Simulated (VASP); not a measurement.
# BeSnP2 (strained II-IV-V2 ordering on zincblende lattice): one PBE single-point calculation in two programs

```cif
data_structure
_symmetry_space_group_name_H-M 'P 1'
_symmetry_Int_Tables_number 1
_cell_length_a 6.6818
_cell_length_b 6.6818
_cell_length_c 6.6791
_cell_angle_alpha 33.428
_cell_angle_beta 33.428
_cell_angle_gamma 33.550
_cell_volume 80.77
loop_
_atom_site_label
_atom_site_type_symbol
_atom_site_fract_x
_atom_site_fract_y
_atom_site_fract_z
_atom_site_occupancy
Be1 Be 0.00680 0.00680 0.00703 1
Sn1 Sn 0.49222 0.49222 0.49297 1
P1 P 0.36236 0.36236 0.36213 1
P2 P 0.88862 0.88862 0.88787 1
```

Datasets and cutoffs are each program's own. VASP's cell holds 26 valence electrons and the unnamed code's 26. The unnamed code's stress includes a Pulay correction; VASP's doesn't.

Cutoffs: 520 eV in VASP, 420 eV in the unnamed code. k meshes: 8×8×8 and 8×8×8.

|  | VASP | unnamed code |
| --- | --- | --- |
| gap between bands v and c | 0.49 eV | 0.49 eV |
| least direct gap | 0.81 eV | 0.80 eV |
| pressure | 0.8 GPa | 0.9 GPa |
| largest force | 0.27 eV/Å | 0.29 eV/Å |

Band v is the last that the valence electrons fill when counted band by band, and c is the next. Levels in eV from the top of v, the unnamed code:

```
point    v−1      v     c   c+1
    Γ  -0.02   0.00  0.80  2.89
    T  -0.53  -0.50  1.71  3.38
  H_2  -2.45  -2.15  1.60  2.30
  H_0  -2.44  -2.15  1.59  2.31
    L  -2.76  -1.73  1.69  3.06
  S_0  -2.71  -2.08  1.51  3.08
  S_2  -2.71  -2.08  1.51  3.08
    F  -1.41  -1.02  0.52  0.83
```

VASP:

| point | v−1 | v | c | c+1 |
| --- | --- | --- | --- | --- |
| Γ | -0.02 | 0.00 | 0.81 | 2.90 |
| T | -0.53 | -0.50 | 1.71 | 3.38 |
| H_2 | -2.44 | -2.15 | 1.60 | 2.30 |
| H_0 | -2.44 | -2.15 | 1.60 | 2.31 |
| L | -2.76 | -1.73 | 1.69 | 3.06 |
| S_0 | -2.71 | -2.09 | 1.51 | 3.08 |
| S_2 | -2.71 | -2.09 | 1.51 | 3.08 |
| F | -1.41 | -1.02 | 0.52 | 0.83 |

Forces (eV/Å), VASP:

```json
{"atom": "Be", "Fx": "0.000", "Fy": "-0.004", "Fz": "0.026"}
{"atom": "Sn", "Fx": "0.000", "Fy": "-0.002", "Fz": "-0.058"}
{"atom": "P", "Fx": "0.000", "Fy": "0.004", "Fz": "-0.242"}
{"atom": "P", "Fx": "0.000", "Fy": "0.002", "Fz": "0.274"}
```

unnamed code:

```
atom     Fx      Fy      Fz
  Be  0.000  -0.004   0.019
  Sn  0.000  -0.003  -0.051
   P  0.000   0.004  -0.258
   P  0.000   0.002   0.291
```

Run time: the PBE single point behind this (4 atoms in its input) needed 9.6 min of wall time on one MPI rank of Intel Xeon Platinum 8488C. Command: `mpirun -np 1 vasp_std`. The host was shared with other jobs, which can slow a run.
